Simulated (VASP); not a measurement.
The system is InBiO4.

```xyz
6
Lattice="5.2686 0.0000 0.0000 0.0000 5.2686 0.0000 0.0000 0.0000 4.0611" Properties=species:S:1:pos:R:3 pbc="T T T"
In    2.6343    2.6343    0.0000
Bi    0.0000    0.0000    0.0000
O     3.5218    0.0000    0.0000
O     1.7468    0.0000    0.0000
O     0.0000    3.5218    0.0000
O     0.0000    1.7468    0.0000
```

The cell was built by a generator and needn't be a form met in nature.

| Property | Result |
| --- | --- |
| Program | VASP 6.6.1 |
| Task | relaxation of cell and atoms |
| Functional | PBE |
| Potentials or basis | VASP PAW PBE potentials, release 64 (In_d, Bi_d, O) |
| Cutoff | 520 eV |
| k mesh | 3 × 3 × 4 |
| Occupations | gaussian, width 0.15 eV |
| Spin | no spin polarisation |

At the start: pressure 41.8 GPa; volume 18.79 Å³/atom.

**Question.** How do energy, volume and symmetry change on relaxing?

**Answer.** Over 7 steps the energy falls by 1245.4 meV/atom and the volume is 22.85 Å³/atom (+21.6 %); space group P4/mmm (No. 123, to 0.05 Å).

The path:
```csv
step,energy change (eV),largest force (eV/Å),pressure (GPa),volume (Å³)
1,0.0000,7.0154,41.79,112.73
2,-1.3769,2.3041,-16.19,206.83
3,-6.6697,1.8213,-7.63,150.56
4,-6.8147,2.0517,-5.60,146.17
5,-6.8546,2.3034,-3.09,141.77
6,-7.4241,1.1887,1.24,136.09
7,-7.4726,0.0282,-0.13,137.12
```

Final structure:
```
CELL_PARAMETERS angstrom
5.81035 0.00000 0.00000
0.00000 5.81035 0.00000
0.00000 0.00000 4.06149
ATOMIC_POSITIONS crystal
In 0.50000 0.50000 0.00000
Bi 0.00000 0.00000 0.00000
O 0.62182 0.00000 0.00000
O 0.37818 0.00000 0.00000
O 0.00000 0.62182 0.00000
O 0.00000 0.37818 0.00000
```

Caveat: the k mesh is coarse (spacing up to 0.40 Å⁻¹), so the values aren't converged; the volume moved by over 15 % at a fixed basis, so the end points are rough.

The PBE cell relaxation behind this (6 atoms in its input) needed 77 s of wall time on one MPI rank of Intel Xeon Platinum 8488C (Sapphire Rapids). The command was `mpirun -np 1 vasp_std > vasp.out`. The host was shared, so the time is rough.
